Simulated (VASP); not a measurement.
Calculation: PBEsol GGA, VASP's PBE PAW potentials (set 64) (plane waves; VASP 6.6.1).

VASP ran on this input.

### POSCAR
```
CdI2
1
    1.8650838565    -3.2304225428    -0.0000000000
    1.8650838565     3.2304225428     0.0000000000
   -0.0000000000    -0.0000000000     6.1170986651
Cd I
1 2
Direct
  1.0000000000   0.0000000000   0.0000000000
  0.3333330000   0.6666670000   0.2891284808
  0.6666670000   0.3333330000   0.7108715192
```

### KPOINTS
```
kpoints
0
G
 7 7 4
```

### INCAR
```
SYSTEM = CdI2
PREC = Accurate
ENCUT = 500
EDIFF = 1E-6
NELM = 100
ALGO = Normal
LREAL = .FALSE.
LASPH = .TRUE.
ISMEAR = 0
SIGMA = 0.05
GGA = PS
LMAXMIX = 4
LWAVE = .FALSE.
LCHARG = .FALSE.
IBRION = 2
ISIF = 3
NSW = 40
EDIFFG = -0.02
PSTRESS = 200
```

POTCAR, in this order: Cd I (PBE.64 set). Program: vasp_std.

Without a dispersion term in the relaxation, distances and binding between the weakly bound layers, chains or molecules are unreliable, and so is what depends on them.

### Question
What does the run give for the energy per atom (σ→0), without the pV term?

### Answer

The energy per atom (σ→0) is -1.678 eV/atom, without the pV term.

### OSZICAR
```
...
DAV:   7    -0.504044721926E+01    0.11891E-01   -0.33994E-01  1073   0.444E+00    0.117E+00
DAV:   8    -0.503340586091E+01    0.70414E-02   -0.57000E-02  1016   0.328E+00    0.687E-01
DAV:   9    -0.503316933190E+01    0.23653E-03   -0.46243E-03  1055   0.575E-01    0.251E-01
DAV:  10    -0.503318606049E+01   -0.16729E-04   -0.13839E-04  1202   0.864E-02    0.633E-02
DAV:  11    -0.503318821103E+01   -0.21505E-05   -0.37448E-06  1181   0.171E-02    0.227E-02
DAV:  12    -0.503318945989E+01   -0.12489E-05   -0.11052E-06   815   0.808E-03    0.418E-03
DAV:  13    -0.503318939721E+01    0.62684E-07   -0.96717E-08   575   0.392E-03
   1 F= 0.41681826E+01 E0= 0.41681826E+01  d E =0.416818E+01
```

The compound is CdI2 in the 1T layered structure. It was relaxed first under an external pressure of 20 GPa. F and E0 in the last line of OSZICAR include the pV term of that pressure; the energies in the DAV lines don't.
